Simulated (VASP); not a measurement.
**WN (space group P-6m2): computed properties**

Computed with r2SCAN meta-GGA, VASP's PBE PAW potentials (set 64) (plane waves; VASP).

```json
{
  "space_group": "P-6m2 (187)",
  "cell": "a = 2.857 Å, b = 2.857 Å, c = 2.899 Å, α = 90.00°, β = 90.00°, γ = 120.00°",
  "volume_per_atom": "10.25 Å^3/atom",
  "band gap (over mesh and band path)": "none (metal, semimetal or under 0.01 eV)",
  "density": "16.03 g/cm³"
}
```

```cif
data_NW
_chemical_formula_sum 'W1 N1'
_space_group_name_H-M_alt 'P-6m2'
_space_group_IT_number 187
_space_group_name_Hall 'P -6 2'
_cell_length_a 2.85750
_cell_length_b 2.85750
_cell_length_c 2.89850
_cell_angle_alpha 90.000
_cell_angle_beta 90.000
_cell_angle_gamma 120.000
loop_
_atom_site_label
_atom_site_type_symbol
_atom_site_symmetry_multiplicity
_atom_site_Wyckoff_symbol
_atom_site_fract_x
_atom_site_fract_y
_atom_site_fract_z
_atom_site_occupancy
W1 W 1 b 0.00000 0.00000 0.50000 1
N1 N 1 e 0.66667 0.33333 0.00000 1
```

Unless said otherwise, spin-orbit coupling is left out, though it shifts the bands of the heavy elements here.

The structure comes from a computed database's WN entry (P-6m2); how it stands against other phases isn't given here. It was relaxed first. Symmetry was kept, so distortions that lower it aren't found. The electron count is odd and the run is not spin-polarised, which forces a metal.
